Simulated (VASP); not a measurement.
Method: rev-vdW-DF2, VASP's PBE PAW potentials (set 64) (plane waves; VASP 6.6.1).

A VASP calculation is set up with these files.

KPOINTS:
```
Automatic mesh
0
Gamma
13 13 13
0 0 0
```

### INCAR
```
AGGAC = 0.0
ALGO = Normal
EDIFF = 1E-6
EDIFFG = -0.01
ENCUT = 520
GGA = MK
IBRION = 2
ISIF = 3
ISMEAR = 1
LASPH = .True.
LCHARG = .False.
LMAXMIX = 4
LREAL = .False.
LUSE_VDW = .True.
LWAVE = .False.
NELM = 100
NSW = 60
PARAM1 = 0.1234568
PARAM2 = 0.7114
PREC = Accurate
SIGMA = 0.1
SYSTEM = NbN
ZAB_VDW = -1.8867
```

### POSCAR
```
NbN
1.0
  0.0000000000   2.1950000000   2.1950000000
  2.1950000000   0.0000000000   2.1950000000
  2.1950000000   2.1950000000   0.0000000000
Nb N
1 1
Cartesian
  0.0000000000   0.0000000000   0.0000000000
  2.1950000000   2.1950000000   2.1950000000
```

POTCAR, in this order: Nb_sv N (PBE.64 set). Program: vasp_std.

What VASP printed:

### OSZICAR
```
       N       E                     dE             d eps       ncg     rms          rms(c)
DAV:   1     0.170092382275E+03    0.17009E+03   -0.10516E+04  2184   0.146E+03
DAV:   2    -0.110503339561E+02   -0.18114E+03   -0.17467E+03  2549   0.501E+02
DAV:   3    -0.201956890066E+02   -0.91454E+01   -0.86666E+01  3107   0.958E+01
DAV:   4    -0.207160786379E+02   -0.52039E+00   -0.51893E+00  3234   0.226E+01
DAV:   5    -0.207337244639E+02   -0.17646E-01   -0.17639E-01  3248   0.324E+00    0.129E+01
DAV:   6    -0.173969098255E+02    0.33368E+01   -0.16027E+01  3504   0.386E+01    0.465E+00
DAV:   7    -0.172490788846E+02    0.14783E+00   -0.86341E-01  3152   0.105E+01    0.279E+00
DAV:   8    -0.172365160812E+02    0.12563E-01   -0.18453E-01  2984   0.466E+00    0.899E-01
DAV:   9    -0.172323815189E+02    0.41346E-02   -0.34387E-02  3037   0.195E+00    0.439E-01
DAV:  10    -0.172326044718E+02   -0.22295E-03   -0.19380E-03  3214   0.567E-01    0.166E-01
DAV:  11    -0.172324851965E+02    0.11928E-03   -0.74168E-04  2783   0.273E-01    0.412E-02
DAV:  12    -0.172324825383E+02    0.26583E-05   -0.44601E-05  2873   0.806E-02    0.736E-03
DAV:  13    -0.172324824925E+02    0.45730E-07   -0.21194E-06  2322   0.212E-02
   1 F= -.17232482E+02 E0= -.17232653E+02  d E =-.172325E+02
       N       E                     dE             d eps       ncg     rms          rms(c)
DAV:   1    -0.173353765150E+02   -0.10289E+00   -0.38997E+00  2324   0.291E+01    0.255E+00
DAV:   2    -0.172434719916E+02    0.91905E-01   -0.29105E-01  2741   0.773E+00    0.101E+00
DAV:   3    -0.172228604066E+02    0.20612E-01   -0.10529E-01  3848   0.339E+00    0.375E-01
DAV:   4    -0.172244238731E+02   -0.15635E-02   -0.31152E-03  3508   0.487E-01    0.244E-01
DAV:   5    -0.172253819712E+02   -0.95810E-03   -0.85217E-04  3904   0.189E-01    0.150E-01
DAV:   6    -0.172262084451E+02   -0.82647E-03   -0.17404E-03  4022   0.328E-01    0.344E-02
DAV:   7    -0.172262091945E+02   -0.74946E-06   -0.45317E-05  2570   0.778E-02    0.374E-03
DAV:   8    -0.172262092949E+02   -0.10040E-06   -0.15334E-06  2361   0.155E-02
   2 F= -.17226209E+02 E0= -.17226405E+02  d E =0.627320E-02
       N       E                     dE             d eps       ncg     rms          rms(c)
DAV:   1    -0.172850059950E+02   -0.58797E-01   -0.17725E+00  2259   0.195E+01    0.182E+00
DAV:   2    -0.172416649078E+02    0.43341E-01   -0.12293E-01  2695   0.510E+00    0.666E-01
DAV:   3    -0.172327733915E+02    0.88915E-02   -0.51679E-02  3675   0.236E+00    0.300E-01
DAV:   4    -0.172336047974E+02   -0.83141E-03   -0.14134E-03  2956   0.392E-01    0.172E-01
DAV:   5    -0.172344173372E+02   -0.81254E-03   -0.19580E-03  3864   0.242E-01    0.540E-02
DAV:   6    -0.172344777329E+02   -0.60396E-04   -0.91085E-05  2833   0.143E-01    0.347E-02
DAV:   7    -0.172344802338E+02   -0.25009E-05   -0.38318E-05  3622   0.376E-02    0.191E-03
DAV:   8    -0.172344803089E+02   -0.75095E-07   -0.68775E-07  1541   0.101E-02
   3 F= -.17234480E+02 E0= -.17234659E+02  d E =-.199782E-02
```

OUTCAR:
```
------------------------ aborting loop because EDIFF is reached ----------------------------------------
  FORCE on cell =-STRESS in cart. coord.  units (eV):
  Direction    XX          YY          ZZ          XY          YZ          ZX
  --------------------------------------------------------------------------------------
  Total       -0.0020014     -0.0020014     -0.0020014      0.0000000      0.0000000      0.0000000
  in kB       -0.1501421     -0.1501421     -0.1501421      0.0000000      0.0000000      0.0000000
  external PRESSURE =      -0.1501421 kB  Pullay stress =       0.0000000 kB
  volume of cell :       21.36
      direct lattice vectors                 reciprocal lattice vectors
     0.000000000  2.202119219  2.202119219    -0.227054010  0.227054010  0.227054010
     2.202119219 -0.000000000  2.202119219     0.227054010 -0.227054010  0.227054010
     2.202119219  2.202119219  0.000000000     0.227054010  0.227054010 -0.227054010
  FREE ENERGIE OF THE ION-ELECTRON SYSTEM (eV)
  ---------------------------------------------------
  free  energy   TOTEN  =       -17.2344803089 eV

  energy  without entropy=      -17.2350166597  energy(sigma->0) =      -17.23465909

 reached required accuracy - stopping structural energy minimisation
```
(Selected blocks of OUTCAR.)

File CONTCAR:
```
NbN
   1.00000000000000
     0.0000000000000000    2.2021192188533125    2.2021192188533125
     2.2021192188533125   -0.0000000000000000    2.2021192188533125
     2.2021192188533125    2.2021192188533125    0.0000000000000000
  Nb              N
     1     1
Direct
     0.0000000000000000    0.0000000000000000    0.0000000000000000
     0.5000000000000000    0.5000000000000000    0.5000000000000000
```

The compound is NbN in the rock salt structure, the cubic δ form, which competes with hexagonal ones. This run relaxes it. Symmetry was kept, so distortions that lower it aren't found. VASP warned that the highest band is occupied, so more bands are needed.
